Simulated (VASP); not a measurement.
Consider the following.

```yaml
crystal:
  lattice:
    - [0.00000, 1.82984, 1.82984]
    - [1.82984, 0.00000, 1.82984]
    - [1.82984, 1.82984, 0.00000]
  atoms:
    - { symbol: C, position: [0.00000, 0.00000, 0.00000] }
    - { symbol: C, position: [0.25000, 0.25000, 0.25000] }
```

Computed with RPA correlation on PBE orbitals, VASP's PBE PAW potentials (set 64) (plane waves; VASP). Numerical set-up: PREC = Normal, 500 eV cut-off, 4×4×4 Γ-centred mesh, Gaussian smearing of 0.010 eV, potentials C_GW_new.

The mesh is coarse, so the correlation energy is not converged in k-points.

### Question
The job: C (diamond), 2 atoms, RPA@PBE, RPA step (331 bands), 500 eV, 4×4×4 Γ-centred mesh. Roughly how much core time does it take on a busy server core?

### Answer
About 80 core-seconds (one run on a shared machine, a rough figure). It had 8 irreducible k-points, 331 bands, up to 331 plane waves and 0 electronic steps.

The compound is C in the diamond structure. This cell is one point of a volume scan, at 1.08 of the reference volume. The k-mesh is coarse (spacing up to 0.74 per Å, 2π included), so the numbers may not be converged in it.
